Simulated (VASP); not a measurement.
**Driving VASP from ASE on BiRh**

Do ASE scripts that read BiRh from different structure formats give one answer, and do several routes find one equilibrium volume? All runs use PBEsol. Left out of this account: 1 further run (fields: a reference on another mesh). The start is a cell from a database of measured crystal structures.

Method: PBEsol; plane waves and PAW (Bi_d, Rh_pv), in VASP 6.6.1.

## (1) Starting point

It takes space group P6_3/mmc (No. 194, hexagonal). The conventional cell has a = 4.094 Å, b = 4.094 Å, c = 5.663 Å, α = 90.00°, β = 90.00°, γ = 120.00°. Bi has 6 Rh at 2.76 Å nearest. Rh has 6 Bi at 2.76 Å and 2 Rh at 2.83 Å nearest. Farther neighbours are not listed.

As a file:

```xyz
4
Lattice="4.0940 0.0000 0.0000 -2.0470 3.5455 0.0000 0.0000 0.0000 5.6630" Properties=species:S:1:pos:R:3 pbc="T T T"
Bi    0.0000    2.3637    1.4158
Bi    2.0470    1.1818    4.2473
Rh    0.0000    0.0000    0.0000
Rh    0.0000    0.0000    2.8315
```

## (2) Self-consistent run (PBEsol, through ASE)

A single point through ASE, with the structure read from a POSCAR.

File run.py:

```python
import numpy as np
from ase.calculators.vasp import Vasp
from ase.io import read
from ase.dft.bandgap import bandgap

atoms = read('structure.vasp')

calc = Vasp(
    xc='pbesol',
    pp='PBE',
    prec='Accurate',
    encut=400,
    ediff=1e-06,
    nelm=100,
    ismear=-1,
    sigma=0.05,
    lreal=False,
    algo='Normal',
    nbands=37,
    lasph=True,
    lorbit=11,
    lwave=False,
    lcharg=False,
    kpar=4,
    isif=2,
    pp_version='64',
    setups={'Bi': '_d', 'Rh': '_pv'},
    kpts=(9, 9, 6),
    gamma=True,
    txt='vasp.out',
)
atoms.calc = calc

print("energy (eV):", round(atoms.get_potential_energy(), 6))
print("Fermi level (eV):", round(calc.get_fermi_level(), 4))
print("forces (eV/A):")
print(np.round(atoms.get_forces(), 4))
print("stress (GPa, Voigt, tension positive):", np.round(atoms.get_stress() * 160.21766, 3))
gap, p1, p2 = bandgap(calc, direct=False)
print("gap on the mesh (eV):", round(gap, 4))
```

File structure.vasp:

```
BiRh
1.0
    4.0940000000      0.0000000000      0.0000000000
   -2.0470000000      3.5455080031      0.0000000000
    0.0000000000      0.0000000000      5.6630000000
Bi Rh
2 2
Direct
    0.3333333333      0.6666666667      0.2500000000
    0.6666666667      0.3333333333      0.7500000000
    0.0000000000      0.0000000000      0.0000000000
    0.0000000000      0.0000000000      0.5000000000
```

The projector-augmented-wave data sets are Bi_d and Rh_pv (PBE family, release 64).

Run with:

```
export ASE_VASP_COMMAND="mpirun -np 4 vasp_std"
python run.py
```

Output:

```text
energy (eV): -25.523067
Fermi level (eV): 9.8266
forces (eV/A):
[[-0. -0. -0.]
 [ 0.  0.  0.]
 [-0.  0. -0.]
 [ 0.  0. -0.]]
stress (GPa, Voigt, tension positive): [-0.495 -0.495  0.666 -0.    -0.    -0.   ]
gap on the mesh (eV): 0.0
```

Elapsed: 34 s, on 4 MPI ranks of Intel Xeon Platinum 8488C (Sapphire Rapids), shared host; peak memory 0.89 GiB; 2.1 min of CPU time.

Lines that name or quote the potential files are left out of all logs, and their timing lines are given in words.

ASE turned this into the INCAR:

```
ENCUT = 400.000000
SIGMA = 0.050000
EDIFF = 1.00e-06
ALGO = Normal
GGA = PS
PREC = Accurate
ISIF = 2
ISMEAR = -1
KPAR = 4
LORBIT = 11
NBANDS = 37
NELM = 100
LASPH = .TRUE.
LCHARG = .FALSE.
LWAVE = .FALSE.
LREAL = .FALSE.
```

ASE turned this into the KPOINTS:

```
KPOINTS created by Atomic Simulation Environment
0
Gamma
9 9 6
0 0 0
```

VASP's own log, vasp.out:

```text
[banner, memory and clock lines left out]
running    4 mpi-ranks, on    1 nodes
 distrk:  each k-point on    1 cores,    4 groups
 distr:  one band on    1 cores,    1 groups

 POSCAR found type information on POSCAR BiRh
 POSCAR found :  2 types and       4 ions
|                                                                             |
|               ----> ADVICE to this user running VASP <----                  |
|                                                                             |
|     You enforced a specific xc type in the INCAR file but a different       |
|     [... a line on the potential file left out ...]
|     I HOPE YOU KNOW WHAT YOU ARE DOING!                                     |
|                                                                             |

 LDA part: xc-table for (Slater+PW92), standard interpolation
 POSCAR, INCAR and KPOINTS ok, starting setup
 FFT: planning ... GRIDC
 FFT: planning ... GRID_SOFT
 FFT: planning ... GRID
 WAVECAR not read
 entering main loop
       N       E                     dE             d eps       ncg     rms          rms(c)
DAV:   1     0.710884067786E+03    0.71088E+03   -0.29259E+04  3696   0.177E+03
DAV:   2     0.371963571457E+02   -0.67369E+03   -0.65849E+03  3618   0.548E+02
DAV:   3    -0.233604038182E+02   -0.60557E+02   -0.58233E+02  3957   0.174E+02
DAV:   4    -0.258433095346E+02   -0.24829E+01   -0.24688E+01  3978   0.365E+01
DAV:   5    -0.259525893288E+02   -0.10928E+00   -0.10926E+00  4926   0.750E+00    0.943E+00
DAV:   6    -0.256349351823E+02    0.31765E+00   -0.65889E-01  3980   0.688E+00    0.435E+00
DAV:   7    -0.255612307979E+02    0.73704E-01   -0.25873E-01  4426   0.416E+00    0.226E+00
DAV:   8    -0.255355396331E+02    0.25691E-01   -0.12110E-01  4056   0.244E+00    0.308E-01
DAV:   9    -0.255342515361E+02    0.12881E-02   -0.11004E-02  4305   0.103E+00    0.652E-02
DAV:  10    -0.255341916967E+02    0.59839E-04   -0.41900E-04  4346   0.215E-01    0.301E-02
DAV:  11    -0.255342037836E+02   -0.12087E-04   -0.44840E-05  4610   0.449E-02    0.585E-03
DAV:  12    -0.255342031378E+02    0.64578E-06   -0.59204E-06  3740   0.203E-02
   1 F= -.25534203E+02 E0= -.25523067E+02  d E =-.222723E-01
```

OUTCAR, selected parts (step 2):

```text
ion  position               nearest neighbor table
   1  0.333  0.667  0.250-   3 2.76   4 2.76   3 2.76   4 2.76   3 2.76   4 2.76   2 3.69   2 3.69
                             2 3.69   2 3.69   2 3.69   2 3.69
   2  0.667  0.333  0.750-   3 2.76   4 2.76   3 2.76   4 2.76   3 2.76   4 2.76   1 3.69   1 3.69
                             1 3.69   1 3.69   1 3.69   1 3.69
   3  0.000  0.000  0.000-   1 2.76   2 2.76   2 2.76   1 2.76   2 2.76   1 2.76   4 2.83   4 2.83

  LATTYP: Found a hexagonal cell.
 ALAT       =     4.0940000000
 C/A-ratio  =     1.3832437714

 Subroutine GETGRP returns: Found 24 space group operations
 (whereof 12 operations were pure point group operations)

The static configuration has the point symmetry D_3d.
 The point group associated with its full space group is D_6h.

 Found     48 irreducible k-points:

   k-points           NKPTS =     48   k-points in BZ     NKDIM =     48   number of bands    NBANDS=     37

   dimension x,y,z NGX =    28 NGY =   28 NGZ =   40
   dimension x,y,z NGXF=    56 NGYF=   56 NGZF=   80

   ENCUT  =  400.0 eV  29.40 Ry    5.42 a.u.   6.68  6.68  9.23*2*pi/ulx,y,z

   NELECT =      60.0000    total number of electrons

 k-points in reciprocal lattice and weights: KPOINTS created by Atomic Simulation Env
   0.00000000  0.00000000  0.00000000       0.002
   0.11111111  0.00000000  0.00000000       0.012
   0.22222222  0.00000000  0.00000000       0.012
   0.33333333  0.00000000  0.00000000       0.012
   0.44444444  0.00000000  0.00000000       0.012
   0.11111111  0.11111111  0.00000000       0.012
   0.22222222  0.11111111  0.00000000       0.025
   0.33333333  0.11111111  0.00000000       0.025
   0.44444444  0.11111111  0.00000000       0.012
[...]
0.33333333  0.22222222  0.50000000       0.025
   0.33333333  0.33333333  0.50000000       0.004

 average (electrostatic) potential at core
       1-100.8043       2-100.8043       3 -71.8934       4 -71.8934

 E-fermi :   9.8266

 k-point     1 :       0.0000    0.0000    0.0000
  band No.  band energies     occupation
    ...
     24       7.1193      2.00000
     25       7.8157      2.00000
     26       7.8157      2.00000
     27       8.8282      2.00000
     28       8.8282      2.00000
     29      11.1667      0.00000
     30      11.1667      0.00000
     31      11.1826      0.00000
     32      13.1560      0.00000
     33      13.1863      0.00000
    ...

 k-point     2 :       0.1111    0.0000    0.0000
  band No.  band energies     occupation
    ...
     24       7.0424      2.00000
     25       7.6307      2.00000
     26       7.8581      2.00000
     27       8.7974      2.00000
     28       8.8335      2.00000
     29      10.1882      0.00144
     30      10.9094      0.00000
     31      11.0980      0.00000
     32      12.6264      0.00000
     33      13.3097      0.00000
    ...

 k-point     3 :       0.2222    0.0000    0.0000
  band No.  band energies     occupation
    ...
     25       7.2265      2.00000
     26       7.9682      2.00000
     27       8.7376      2.00000
     28       8.8488      2.00000
     29       8.9792      2.00000
     30      10.1775      0.00179
     31      10.7843      0.00000
     32      11.6047      0.00000
     33      13.3711      0.00000
     34      14.4232      0.00000
    ...

  Total        0.2541547      0.2541547     -0.3418815     -0.0000000      0.0000000      0.0000000
  in kB        4.9537709      4.9537709     -6.6636668     -0.0000000      0.0000000      0.0000000
  external PRESSURE =       1.0812916 kB  Pullay stress =       0.0000000 kB

  energy-cutoff  :      400.00
  volume of cell :       82.20
      direct lattice vectors                 reciprocal lattice vectors
     4.094000000  0.000000000  0.000000000     0.244259893  0.141023515  0.000000000
    -2.047000000  3.545508003  0.000000000     0.000000000  0.282047029  0.000000000
     0.000000000  0.000000000  5.663000000     0.000000000  0.000000000  0.176584849

 POSITION                                       TOTAL-FORCE (eV/Angst)
 -----------------------------------------------------------------------------------
     -0.00000      2.36367      1.41575        -0.000000     -0.000000     -0.000000
      2.04700      1.18184      4.24725         0.000000      0.000000      0.000000
      0.00000      0.00000      0.00000        -0.000000      0.000000     -0.000000
      0.00000      0.00000      2.83150         0.000000      0.000000     -0.000000
 -----------------------------------------------------------------------------------
    total drift:                               -0.000000      0.000000      0.000000

  FREE ENERGIE OF THE ION-ELECTRON SYSTEM (eV)
  ---------------------------------------------------
  free  energy   TOTEN  =       -25.5342031378 eV

  energy  without entropy=      -25.5119308668  energy(sigma->0) =      -25.52306700

 total charge
# of ion       s       p       d       tot
------------------------------------------
    1        1.440   1.452   9.983  12.875
    2        1.440   1.452   9.983  12.875
    3        0.342   6.210   7.358  13.911
    4        0.342   6.210   7.358  13.911
--------------------------------------------------
tot          3.565  15.324  34.683  53.572

[... 3 further parts left out ...]
```

The PAW data sets were made with PBE, which is usual practice but a small mismatch for other functionals.

Numbers from this step:

* SCF cycles: 12
* electrons: 60
* bands: 37
* irreducible k-points: 48
* symmetry operations: 24
* free energy (TOTEN): -25.53 eV
* energy at zero smearing: -25.52 eV
* Fermi energy: 9.827 eV
* pressure: 0.1081 GPa
* metallic: yes

The pressure is 0.11 GPa and the largest force 0.000 eV/Å.

## (3) Total energy, forces and stress (PBEsol, through ASE)

The single point through ASE, with the structure read from a CIF with its space group. The mesh changes to 6×6×4, so this is no clean test of the format.

Edit run.py of step 2 so:

```diff
@@ -5,3 +5,3 @@
 
-atoms = read('structure.vasp')
+atoms = read('BiRh.cif')
 
@@ -27,3 +27,3 @@
     setups={'Bi': '_d', 'Rh': '_pv'},
-    kpts=(9, 9, 6),
+    kpts=(6, 6, 4),
     gamma=True,
```

File BiRh.cif:

```cif
data_BiRh
_cell_length_a 4.09400000
_cell_length_b 4.09400000
_cell_length_c 5.66300000
_cell_angle_alpha 90.00000000
_cell_angle_beta 90.00000000
_cell_angle_gamma 120.00000000
_space_group_name_H-M_alt 'P6_3/mmc'
_space_group_name_Hall '-P 6c 2c'
_space_group_IT_number 194
loop_
_space_group_symop_operation_xyz
'x,y,z'
'-x,-y,-z'
'x-y,x,z+1/2'
'-x+y,-x,-z+1/2'
'-y,x-y,z'
'y,-x+y,-z'
'-x,-y,z+1/2'
'x,y,-z+1/2'
'-x+y,-x,z'
'x-y,x,-z'
'y,-x+y,z+1/2'
'-y,x-y,-z+1/2'
'-y,-x,-z+1/2'
'y,x,z+1/2'
'-x,-x+y,-z'
'x,x-y,z'
'-x+y,y,-z+1/2'
'x-y,-y,z+1/2'
'y,x,-z'
'-y,-x,z'
'x,x-y,-z+1/2'
'-x,-x+y,z+1/2'
'x-y,-y,-z'
'-x+y,y,z'
loop_
_atom_site_label
_atom_site_type_symbol
_atom_site_symmetry_multiplicity
_atom_site_Wyckoff_symbol
_atom_site_fract_x
_atom_site_fract_y
_atom_site_fract_z
_atom_site_occupancy
Bi1 Bi 2 c 0.3333333333 0.6666666667 0.2500000000 1
Rh1 Rh 2 a 0.0000000000 0.0000000000 0.0000000000 1
```

Output:

```text
energy (eV): -25.51545
Fermi level (eV): 9.8908
forces (eV/A):
[[ 0. -0.  0.]
 [ 0.  0.  0.]
 [-0.  0.  0.]
 [-0.  0.  0.]]
stress (GPa, Voigt, tension positive): [-0.43  -0.43   0.778 -0.    -0.    -0.   ]
gap on the mesh (eV): 0.0
```

The job ended after 18 s (4 MPI ranks; peak memory 0.73 GiB; 63 s of CPU time).

The INCAR that ASE wrote:

```
ENCUT = 400.000000
SIGMA = 0.050000
EDIFF = 1.00e-06
ALGO = Normal
GGA = PS
PREC = Accurate
ISIF = 2
ISMEAR = -1
KPAR = 4
LORBIT = 11
NBANDS = 37
NELM = 100
LASPH = .TRUE.
LCHARG = .FALSE.
LWAVE = .FALSE.
LREAL = .FALSE.
```

ASE turned this into the KPOINTS:

```
KPOINTS created by Atomic Simulation Environment
0
Gamma
6 6 4
0 0 0
```

VASP's own log, vasp.out:

```text
[banner, memory and clock lines left out]
running    4 mpi-ranks, on    1 nodes
 distrk:  each k-point on    1 cores,    4 groups
 distr:  one band on    1 cores,    1 groups

 POSCAR found type information on POSCAR BiRh
 POSCAR found :  2 types and       4 ions
 [... a notice as in an earlier step ...]

 LDA part: xc-table for (Slater+PW92), standard interpolation
 POSCAR, INCAR and KPOINTS ok, starting setup
 FFT: planning ... GRIDC
 FFT: planning ... GRID_SOFT
 FFT: planning ... GRID
 WAVECAR not read
 entering main loop
       N       E                     dE             d eps       ncg     rms          rms(c)
DAV:   1     0.702316173523E+03    0.70232E+03   -0.29247E+04  1610   0.177E+03
DAV:   2     0.338143387617E+02   -0.66850E+03   -0.65337E+03  1585   0.545E+02
DAV:   3    -0.236379122540E+02   -0.57452E+02   -0.55666E+02  1759   0.172E+02
DAV:   4    -0.258545649667E+02   -0.22167E+01   -0.22003E+01  1775   0.348E+01
DAV:   5    -0.259436738595E+02   -0.89109E-01   -0.89062E-01  2137   0.682E+00    0.943E+00
DAV:   6    -0.256254506286E+02    0.31822E+00   -0.65149E-01  1742   0.686E+00    0.434E+00
DAV:   7    -0.255508550614E+02    0.74596E-01   -0.24639E-01  1896   0.411E+00    0.223E+00
DAV:   8    -0.255266453082E+02    0.24210E-01   -0.11633E-01  1772   0.240E+00    0.310E-01
DAV:   9    -0.255253449895E+02    0.13003E-02   -0.10787E-02  1876   0.102E+00    0.624E-02
DAV:  10    -0.255252946798E+02    0.50310E-04   -0.39002E-04  1904   0.205E-01    0.302E-02
DAV:  11    -0.255253063449E+02   -0.11665E-04   -0.43454E-05  1950   0.452E-02    0.627E-03
DAV:  12    -0.255253053477E+02    0.99710E-06   -0.54123E-06  1593   0.191E-02
   1 F= -.25525305E+02 E0= -.25515450E+02  d E =-.197100E-01
```

Parts of OUTCAR (step 3):

```text
 Found     21 irreducible k-points:

   k-points           NKPTS =     21   k-points in BZ     NKDIM =     21   number of bands    NBANDS=     37

   NELECT =      60.0000    total number of electrons

 E-fermi :   9.8908

 k-point     1 :       0.0000    0.0000    0.0000
  band No.  band energies     occupation
    ...
     24       7.1183      2.00000
     25       7.8121      2.00000
     26       7.8121      2.00000
     27       8.8270      2.00000
     28       8.8270      2.00000
     29      11.1657      0.00000
     30      11.1657      0.00000
     31      11.1867      0.00000
     32      13.1540      0.00000
     33      13.1865      0.00000
    ...

 k-point     2 :       0.1667    0.0000    0.0000
  band No.  band energies     occupation
    ...
     25       7.4343      2.00000
     26       7.9034      2.00000
     27       8.7671      2.00000
     28       8.8388      2.00000
     29       9.5093      1.99903
     30      10.5888      0.00000
     31      10.9834      0.00000
     32      12.1417      0.00000
     33      13.3946      0.00000
     34      14.3020      0.00000
    ...

  Total        0.2204490      0.2204490     -0.3993994     -0.0000000      0.0000000      0.0000000
  in kB        4.2968069      4.2968069     -7.7847576     -0.0000000      0.0000000      0.0000000
  external PRESSURE =       0.2696187 kB  Pullay stress =       0.0000000 kB

 POSITION                                       TOTAL-FORCE (eV/Angst)
 -----------------------------------------------------------------------------------
     -0.00000      2.36367      1.41575         0.000000     -0.000000      0.000000
      2.04700      1.18184      4.24725         0.000000      0.000000      0.000000
      0.00000      0.00000      0.00000        -0.000000      0.000000      0.000000
      0.00000      0.00000      2.83150        -0.000000      0.000000      0.000000
 -----------------------------------------------------------------------------------
    total drift:                                0.000000     -0.000000      0.000000

  FREE ENERGIE OF THE ION-ELECTRON SYSTEM (eV)
  ---------------------------------------------------
  free  energy   TOTEN  =       -25.5253053477 eV

  energy  without entropy=      -25.5055953842  energy(sigma->0) =      -25.51545037

 total charge
# of ion       s       p       d       tot
------------------------------------------
    1        1.440   1.453   9.983  12.875
    2        1.440   1.453   9.983  12.875
    3        0.339   6.211   7.359  13.910
    4        0.339   6.211   7.359  13.910
--------------------------------------------------
tot          3.558  15.328  34.684  53.570

[... 6 parts as in an earlier step ...]

[... 7 further parts left out ...]
```

The k-mesh is coarse for a metal.

This step gave:

```yaml
irreducible_k_points: 21
fermi_energy: 9.891 eV
pressure: 0.02696 GPa
```

The energy lies +1.90 meV an atom from the first script, on another mesh.

[end of part 1 of 3]

[Lines on the potential files, build, host, timing and source positions are cut from VASP's logs without a mark.]

[Logs are printed without paths, hosts, clocks, repeated set-up lines and the standing remarks that a program may print on its own settings, such as how far it seeks lower states.]

[Hosts, paths, dates, database ids (printed as entryN), source tags and the programs' standing remarks are cut or masked in the printed files.]

[A measured line is paired with the nearest computed mode of its activity, which favours agreement.]

[In band tables of VASP the shares of atoms and orbitals are scaled to a sum of 1 inside the atoms' spheres.]
